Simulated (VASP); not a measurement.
VASP runs on SnI4 (space group P-43m) share one base input (PBEsol GGA, plane waves, VASP's PBE PAW potentials (set 64)) and change the settings named in each case.

### KPOINTS
```
Automatic
0
gamma
  3 3 3
0 0 0
```

**INCAR**
```
! general
SYSTEM  = SnI4
PREC    = Accurate
ENCUT   = 300   ! plane-wave cut-off (eV)
LREAL   = F
LASPH   = T   ! aspherical one-centre terms

! electronic loop
EDIFF   = 1E-6   ! SCF stop (eV)
NELM    = 100
ALGO    = Normal
LMAXMIX = 4

! smearing
ISMEAR  = 0   ! Gaussian
SIGMA   = 0.01

! functional
GGA     = PS

! ions
ISIF    = 2   ! forces and stress, cell fixed

! output
LWAVE   = F
LCHARG  = F
```

### POSCAR
```
SnI4
1
    6.3686910000     0.0000000000     0.0000000000
    0.0000000000     6.3686910000     0.0000000000
    0.0000000000     0.0000000000     6.3686910000
Sn I
1 4
Direct
  0.0000000000   0.0000000000   0.0000000000
  0.2437800000   0.7562200000   0.7562200000
  0.7562200000   0.7562200000   0.2437800000
  0.7562200000   0.2437800000   0.7562200000
  0.2437800000   0.2437800000   0.2437800000
```

POTCAR, in this order: Sn_d I (PBE.64 set). Program: vasp_std.

```tsv
change	E(σ→0) (eV/atom)	pressure (GPa)
base run	-2.5219	-0.35
GGA removed, POTCAR Sn_d I (LDA.64 set)	(withheld)	(withheld)
GGA_COMPAT = .FALSE., LNONCOLLINEAR = .TRUE., LSORBIT = .TRUE., MAGMOM = 0.0 0.0 0.0 0.0 0.0 0.0 0.0 0.0 0.0 0.0 0.0 0.0 0.0 0.0 0.0, program vasp_ncl	-2.6559	-0.14
KPOINTS 1×1×1 Γ-centred mesh	(withheld)	(withheld)
```

Question: Fill in the missing entries.

Answer: 
- KPOINTS 1×1×1 Γ-centred mesh, E(σ→0) (eV/atom): -2.2200
- KPOINTS 1×1×1 Γ-centred mesh, pressure (GPa): 1.91
- GGA removed, POTCAR Sn_d I (LDA.64 set), E(σ→0) (eV/atom): -2.7074
- GGA removed, POTCAR Sn_d I (LDA.64 set), pressure (GPa): -1.19

Energies of different potentials or functionals have different zeros.

The structure comes from a computed database's SnI4 entry (P-43m); how it stands against other phases isn't given here. The cell was not relaxed at this level, its lattice was scaled by up to 2.5 %.
